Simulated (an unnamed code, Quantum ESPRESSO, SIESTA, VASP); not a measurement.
# One structure in several programs: Mg2Ge (Fm-3m, 3 atoms in the cell)

Self-consistent single point.

```
Mg2Ge
1.0
    0.00000     3.19500     3.19500
    3.19500     0.00000     3.19500
    3.19500     3.19500     0.00000
Mg Ge
2 1
Direct
  0.25000   0.25000   0.25000
  0.75000   0.75000   0.75000
  0.00000   0.00000   0.00000
```

Shared settings, as the unnamed code writes them: kpoints.mp_grid.grid = 7 7 7; magnetization.spin_orbit = true; scf.occupations.method = fermi_dirac; scf.occupations.width = 0.0015 Ry. Potentials and cutoffs stand in the table.

```json
[
 {"code": "Quantum ESPRESSO", "model": "PBE, spin-orbit coupling, PseudoDojo fully relativistic norm-conserving (PBE) pseudopotentials", "pressure (GPa)": "0.81", "gap on the mesh (eV)": "0.214", "cutoff": "85 Ry"},
 {"code": "unnamed code", "model": "PBE with spin-orbit coupling, default PAW files", "pressure (GPa)": "0.72", "gap on the mesh (eV)": "–", "cutoff": "30.9 Ry"},
 {"code": "VASP", "model": "PBE, spin-orbit coupling, VASP's PBE PAW potentials (set 64)", "pressure (GPa)": "–", "gap on the mesh (eV)": "0.218", "cutoff": "300 eV"},
 {"code": "SIESTA", "model": "GGA PBE with spin-orbit coupling, numerical atomic orbitals DZP, PseudoDojo PBE fully relativistic norm-conserving potentials (rewritten from UPF to PSML)", "pressure (GPa)": "–", "gap on the mesh (eV)": "0.117", "cutoff": "grid 400 Ry"}
]
```

A dash marks a value that a program does not give, or that is left out as unsure.

No gap is tabulated for the unnamed code.

Gaps are read on the mesh, which misses the X point, where the conduction band has its minimum, so the full indirect gaps are smaller.

The spread over the tabulated values: pressure within 0.10 GPa (Quantum ESPRESSO and the unnamed code only; SIESTA's 2.89 GPa and VASP's 0.00 GPa are left out as unsure); gap on the mesh within 0.101 eV.

SIESTA uses small atom-centred bases, whose incompleteness enters pressures, forces and empty levels differently from a plane-wave cutoff.

VASP's run is marked for a possible Pulay error in its stress at this cutoff; no cutoff test was made.

The starting cell has typed, rounded lattice constants, without a prior relaxation at this level.

Left out of this page: FLEUR (not drawn, or without a comparable value).

Keys are those of the unnamed code.
